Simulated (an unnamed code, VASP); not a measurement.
# Cross-check of GeBr2 (fluorite type (invented)) between VASP and the unnamed code

Wanted: the spread between two codes on one cell, functional and k mesh. The cell is generated by rule, not measured, and may not be a known phase. The cell is taken from a series of runs on this material, whose earlier steps may have relaxed, scaled, displaced or heated it; both programs get it as it stands.

Main program and level: unnamed code; plane waves, with VASP 6.6.1 beside it; PBE.

In doubt: the program warns that the response may not be converged on this k-mesh, which bears on the force constants and all frequencies.

### 1. The structure

It takes space group Fm-3m (No. 225, cubic). Conventional cell: a = 6.931 Å, b = 6.931 Å, c = 6.931 Å, α = 90.00°, β = 90.00°, γ = 90.00°. Nearest to Ge lie 8 Br at 3.00 Å. Nearest to Br lie 4 Ge at 3.00 Å. Farther neighbours and most contacts between anions are not listed.

### 2. The unnamed code: zone-centre phonons, PBE

Unnamed-code runs on norm-conserving files, of PseudoDojo where its log says so.

Second derivatives magnify differences that forces hide, and they need a tight electronic threshold.

Input file input.yaml:

```yaml
crystal:
  lattice:
    - [0.0, 3.465423484, 3.465423484]
    - [3.465423484, 0.0, 3.465423484]
    - [3.465423484, 3.465423484, 0.0]
  atoms:
    - { symbol: Ge, position: [0.0, 0.0, 0.0] }
    - { symbol: Br, position: [0.25, 0.25, 0.25] }
    - { symbol: Br, position: [0.75, 0.75, 0.75] }
kpoints:
  mp_grid: { grid: [6, 6, 6] }
hamiltonian:
  xc: pbe
  pseudopotentials: { kind: nc, accuracy: standard }
scf:
  occupations: { method: fixed }
output:
  eigenvalues: true
basis:
  ecutwfc: 1061.24
phonons:
  method: dfpt
  dielectric: true
  rigid_motions: translations
```

Started as:

```
$ dft run input.yaml --threads 4 --pin off --max-ram 9216MiB --backend cpu --events-out ev --progress --plain --runs-dir out
```

Numbers of over 12 decimals in the logs are rounded to 6 here.

Log:

```text
Warning: basis.ecutwfc = 1061.24 eV is below the records' recommended 1061.244064 eV, and the density's cutoff is lower with it unless basis.ecutrho_ratio is high enough to keep the records' density cutoff: compare with a run at a higher cutoff
Engine: dft, aarch64-unknown-linux-gnu
Pseudopotentials: kind: nc
Pseudopotential: Ge, nc, valence charge 14, recommended cutoff 1061.244064 eV (normal), Ge.nc.paw (PseudoDojo's, or run here from an input of PseudoDojo's; its table is named by hamiltonian.pseudopotentials.accuracy)
Pseudopotential: Br, nc, valence charge 7, recommended cutoff 625.861884 eV (normal), Br.nc.paw (PseudoDojo's, or run here from an input of PseudoDojo's; its table is named by hamiltonian.pseudopotentials.accuracy)
Functional definition: PBE
  parameter kappa = 0.804
  parameter beta = 0.066725
  exchange = pbe_x(kappa = kappa, mu = beta*pi^2/3)
  correlation = pbe_c(beta = beta)
Crystal: 3 atoms, lattice volume = 83.234 Å³
Basis set: ecut = 1061.24 eV, 6423 PW (Γ), exchange–correlation on 108×108×108 points (8 copies of the dense FFT grid, shifted against one another)
Bands: 18, of which v1, the nominal top of the filled ones, is band 14 counted from 1 (13 counted from 0)
Symmetry: 48 space group operations
k-points: 46 of 216 (irreducible under 4 space group operations, time reversal used)
Non-local potential: Ge, projectors of the file, l = 0: 2, l = 1: 2, l = 2: 2
Non-local potential: Br, projectors of the file, l = 0: 2, l = 1: 2, l = 2: 2
Initial density: superposition of atomic densities (chi_scale 0.1, normalization cell, long waves kept (reshape's long-wave potential 0.00 eV rms))
Initial wavefunctions: pseudopotential atomic-orbital guess
Functional: x = pbe(κ = 0.804, μ = 0.219515), c = pbe(β = 0.066725)
SCF iter   1: F=—  HF=-3288.239184 eV  |F-HF|=—  |Δ(HF+E_count)|=         —  Δρ=3.06e-2  dr2=7.88e-1  ethr=3.10e-3  ⟨swp⟩=5.0  Hψ=3568  notcnv=0  defer=59
preconditioner: auto → none  [insulator: Δε(μ)=1.321 eV  Ē_g=9.295 eV  n_scr=14 (ndim 8)  ℏωp=17.3 eV  f_vac=0.054  ε∞_Penn≈4.5]
SCF iter   2: F=—  HF=-3287.950376 eV  |F-HF|=—  |Δ(HF+E_count)|=   2.89e-1  Δρ=1.05e-2  dr2=1.17e-1  ethr=2.81e-3  ⟨swp⟩=3.0  Hψ=2137  notcnv=0  defer=49
SCF iter   3: F=—  HF=-3287.926151 eV  |F-HF|=—  |Δ(HF+E_count)|=   2.42e-2  Δρ=4.88e-3  dr2=1.07e-2  ethr=4.19e-4  ⟨swp⟩=3.5  Hψ=1598  notcnv=0  defer=79
SCF iter   4: F=—  HF=-3287.926838 eV  |F-HF|=—  |Δ(HF+E_count)|=   6.87e-4  Δρ=1.75e-3  dr2=1.27e-3  ethr=3.81e-5  ⟨swp⟩=3.5  Hψ=1568  notcnv=0  defer=79
SCF iter   5: F=—  HF=-3287.927244 eV  |F-HF|=—  |Δ(HF+E_count)|=   4.06e-4  Δρ=2.68e-4  dr2=3.66e-5  ethr=4.53e-6  ⟨swp⟩=3.0  Hψ=1310  notcnv=0  defer=83
SCF iter   6: F=—  HF=-3287.927261 eV  |F-HF|=—  |Δ(HF+E_count)|=   1.61e-5  Δρ=2.99e-5  dr2=3.74e-7  ethr=1.31e-7  ⟨swp⟩=2.9  Hψ=1372  notcnv=0  defer=52
SCF iter   7: F=—  HF=-3287.927227 eV  |F-HF|=—  |Δ(HF+E_count)|=   3.32e-5  Δρ=6.75e-6  dr2=2.27e-8  ethr=1.33e-9  ⟨swp⟩=2.0  Hψ=1234  notcnv=0  defer=40
SCF iter   8: F=—  HF=-3287.927227 eV  |F-HF|=—  |Δ(HF+E_count)|=   1.08e-8  Δρ=8.81e-7  dr2=4.07e-10  ethr=8.12e-11  ⟨swp⟩=2.0  Hψ=1464  notcnv=0  defer=40
SCF iter   9: F=-3287.927227 eV  HF=-3287.927227 eV  |F-HF|=4.55e-12  |Δ(HF+E_count)|=  1.32e-10  Δρ=1.37e-7  dr2=7.05e-12  ethr=1.00e-12  ⟨swp⟩=10.3  Hψ=5986  notcnv=0
SCF 1 converged in 9 iterations: F = -3287.927227 eV  dr2 = 7.05e-12
NSCF: frozen V_eff on 2 k-points
DFPT response loops at Γ: preconditioner auto → none (the input reference at scf.mixing.eps_inf says where Resta's filter doesn't serve); β = 0.50; Broyden in place of MSR1
── the response to a field inside a basis, on 6×6×6 k-points: an SCF that follows is theirs, and a resumed run solves both again ──
Bands: 15, of which v1, the nominal top of the filled ones, is band 14 counted from 1 (13 counted from 0)
k-points: 28 of 216 (irreducible under 12 space group operations)
Initial density: handed on by an earlier stage of this run
Initial wavefunctions: pseudopotential atomic-orbital guess (no wavefunctions were taken with the density)
Eigensolver: Dense (28 Hₖ)
SCF iter   1: F=—  HF=-3287.920170 eV  |F-HF|=—  |Δ(HF+E_count)|=         —  Δρ=7.73e-5  dr2=1.20e-6  ethr=1.00e-1
preconditioner: auto → none  [insulator: Δε(μ)=2.008 eV  Ē_g=8.067 eV  n_scr=14 (ndim 8)  ℏωp=17.3 eV  f_vac=0.076  ε∞_Penn≈5.6]
SCF iter   2: F=—  HF=-3287.920173 eV  |F-HF|=—  |Δ(HF+E_count)|=   3.08e-6  Δρ=3.94e-5  dr2=2.75e-7  ethr=4.30e-9
SCF iter   3: F=—  HF=-3287.920175 eV  |F-HF|=—  |Δ(HF+E_count)|=   1.15e-6  Δρ=1.02e-5  dr2=1.01e-7  ethr=9.81e-10
SCF iter   4: F=-3287.920175 eV  HF=-3287.920175 eV  |F-HF|=8.05e-10  |Δ(HF+E_count)|=   4.01e-8  Δρ=1.15e-6  dr2=4.20e-10  ethr=3.62e-10
SCF 1 converged in 4 iterations: F = -3287.920175 eV  dr2 = 4.20e-10
DFPT response loops at Γ: mixed as the last ones told, above
WARN: field response: ε∞ stands inside a basis, on 6×6×6 points; the force constants stand on the 6×6×6 k-mesh, whose period is 12.59 times the interband length at k = (0.0000, -0.5000, -0.5000), direct gap 2.054 eV, under 14: take them and everything formed from them as unconverged, and compare with a denser kpoints.mp_grid
SCF converged after 9 iterations
Free energy (F): -3287.927227 eV
Harris-Foulkes:  -3287.927227 eV  (|F-HF|=4.55e-12)
Internal energy: -3287.927227 eV  (E = F + TS)
E sigma→0 (E₀):  -3287.927227 eV
Fermi energy:    4.527425 eV
--- Per-component energies (eV) ---
  E_band       = -212.094832
  E_kinetic    = 2061.764350
  E_local      = -2428.253752  (includes V_loc(G=0)·N_el)
  E_nonlocal   = -1166.505895
  E_hartree    = 956.642894
  E_xc         = -873.816451
  E_vxc        = -592.385444  (∫ρ·V_xc dr)
  E_ewald      = -1837.758374
  E_smearing   = -0.000000  (= −TS)
  E_closure    = -0.000000  (closes the sum)
  Σ components = -3287.927227   (vs F -3287.927227, Δ=0.00e0)
--- Band table (eV; the first three rows and the last of 46) ---
  k-point 0: bands = [... 10 lower, 1.8609, 3.1016, 3.1016, 3.1016, 6.7134, 6.7134, 6.7134, 11.6807]
  k-point 1: bands = [... 10 lower, 1.8250, 2.9770, 2.9770, 3.7271, 6.8710, 6.9767, 6.9767, 12.2256]
  k-point 2: bands = [... 10 lower, 1.7878, 2.7014, 2.7014, 4.1868, 7.6240, 7.6240, 7.8486, 12.6751]
  k-point 45: bands = [... 10 lower, 1.9044, 3.5154, 3.9121, 4.0606, 8.1382, 8.1514, 8.2449, 11.7277]
--- Phonons (Γ-DFPT): 2 representative perturbations + reference, on 46 of 216 k-points (Σ response iterations 8) ---
  k mesh reduced under 4 symmetry operations, with k and −k counted as one. Each operation leaves every solved perturbation unchanged. A smaller set is not considered because the run solves the response to a homogeneous field
  ASR residual: 3.193e-4 → 0.000e0 eV/Å²; symmetrization residual: 4.170e-5 eV/Å²
  ASR residual per site (eV/Å²): 3.19e-4 1.06e-5 1.06e-5
  Γ frequencies (cm⁻¹): -52.84 -52.84 -52.84 0.00 0.00 0.00 125.45 125.45 125.45
  ε∞ (high-frequency dielectric tensor):
        7.581124    -0.000000    -0.000000
       -0.000000     7.581124    -0.000000
       -0.000000    -0.000000     7.581124
  softest optical mode at Γ: -52.84 cm⁻¹; the repairs (sum rule, projections) moved no ω² at Γ by more than (1.61 cm⁻¹)²
  Born effective charges Z* (e; rows j = field, columns β = displacement):
    site 0:
         4.32312    0.00000   -0.00000
         0.00000    4.32312   -0.00000
        -0.00000   -0.00000    4.32312
    site 1:
        -2.16156    0.00000   -0.00000
         0.00000   -2.16156    0.00000
         0.00000    0.00000   -2.16156
    site 2:
        -2.16156   -0.00000    0.00000
        -0.00000   -2.16156   -0.00000
         0.00000    0.00000   -2.16156
  Z* charge neutrality: 4.238e-3 e pre-enforcement
  solved inside a basis spanned on kpoints, on 6×6×6 k-points, its susceptibility summed on 10×10×10: ε∞ is read to err by 2.6e-2, Z* by 2.8e-2 e (field_mesh: kpoints solves on kpoints); Z* is corrected for what the basis lacks
  optical modes at Γ without the LO–TO term, one row a degenerate level:
      ω (cm⁻¹)  modes    IR ((D/Å)²/amu)
        -52.84      3            25.9043
        125.45      3             0.0000
  optical modes at Γ + LO–TO along q̂ = [1.0000, 0.0000, 0.0000]:
      ω (cm⁻¹)  modes    IR ((D/Å)²/amu)
        -52.84      2            17.2695
        125.45      3             0.0000
        162.46      1             8.6348
  optical modes at Γ + LO–TO along q̂ = [0.0000, 1.0000, 0.0000]:
      ω (cm⁻¹)  modes    IR ((D/Å)²/amu)
        -52.84      2            17.2695
        125.45      3             0.0000
        162.46      1             8.6348
  optical modes at Γ + LO–TO along q̂ = [0.0000, 0.0000, 1.0000]:
      ω (cm⁻¹)  modes    IR ((D/Å)²/amu)
        -52.84      2            17.2695
        125.45      3             0.0000
        162.46      1             8.6348
```

The job ended after 45 s (4 threads of Arm Neoverse V2, shared host; peak memory 1.5 GiB).

(Continued in part 2 of 3.)

[Lines on the potential files, build, host, timing and source positions are cut from VASP's logs without a mark.]

[Logs are printed without paths, hosts, clocks, repeated set-up lines and the standing remarks that a program may print on its own settings, such as how far it seeks lower states.]

[Hosts, paths, dates, database ids (printed as entryN), source tags and the programs' standing remarks are cut or masked in the printed files.]

[VASP runs that did not converge can be left out without a line of their own.]
